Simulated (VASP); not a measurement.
OSZICAR of a VASP run on MnAs (NiAs type):

### OSZICAR
```
       N       E                     dE             d eps       ncg     rms          rms(c)
DAV:   1     0.298197989082E+03    0.29820E+03   -0.17540E+04  3520   0.121E+03
DAV:   2    -0.324485123541E+01   -0.30144E+03   -0.28978E+03  3214   0.361E+02
DAV:   3    -0.199661727744E+02   -0.16721E+02   -0.16314E+02  3664   0.918E+01
DAV:   4    -0.203309655434E+02   -0.36479E+00   -0.36342E+00  3476   0.126E+01
DAV:   5    -0.203357057868E+02   -0.47402E-02   -0.47392E-02  3522   0.169E+00    0.152E+01
DAV:   6    -0.224351267391E+02   -0.20994E+01   -0.31039E+01  3242   0.579E+01    0.207E+01
DAV:   7    -0.227144214741E+02   -0.27929E+00   -0.38973E+00  3248   0.197E+01    0.861E+00
DAV:   8    -0.226816026450E+02    0.32819E-01   -0.49387E-01  3660   0.724E+00    0.452E+00
DAV:   9    -0.226790067150E+02    0.25959E-02   -0.13192E-01  3578   0.325E+00    0.103E+00
DAV:  10    -0.226823979230E+02   -0.33912E-02   -0.42984E-02  3546   0.203E+00    0.302E-01
DAV:  11    -0.226831080727E+02   -0.71015E-03   -0.24168E-03  3278   0.349E-01    0.123E-01
DAV:  12    -0.226830839233E+02    0.24149E-04   -0.20495E-04  3534   0.151E-01    0.512E-02
DAV:  13    -0.226830995011E+02   -0.15578E-04   -0.12721E-04  3600   0.624E-02    0.313E-02
DAV:  14    -0.226831026939E+02   -0.31928E-05   -0.97351E-06  3422   0.306E-02    0.115E-02
DAV:  15    -0.226831006641E+02    0.20298E-05   -0.41487E-06  3234   0.108E-02    0.538E-03
DAV:  16    -0.226831008293E+02   -0.16527E-06   -0.80620E-07  1790   0.576E-03
   1 F= -.22683101E+02 E0= -.22682800E+02  d E =-.901788E-03  mag=     8.0544
```

Q: Which electronic solver shows in the log?

A: It is blocked Davidson (ALGO = Normal, or the opening steps of other solvers). The INCAR had ALGO = Normal.

Q: How was spin treated?

A: Collinear spin (ISPIN = 2): the summary line carries one mag value, 8.05 μB in the cell.

Q: Can the final energy be trusted as converged?

A: The run converged. It stopped with EDIFF = 1E-6, NELM = 100 (PBE GGA + U (Dudarev), plane waves, VASP's PBE PAW potentials (set 64)). The moments were started parallel, and other spin orders were not tried in this run.

The compound is MnAs in the NiAs type structure. The cell was not relaxed at this level. The run is one of a series of settings (LDAU = .TRUE., LDAUJ = 0 0, LDAUL = 2 -1, LDAUTYPE = 2, LDAUU = 6.0 0 against the base run), some of them coarse on purpose.
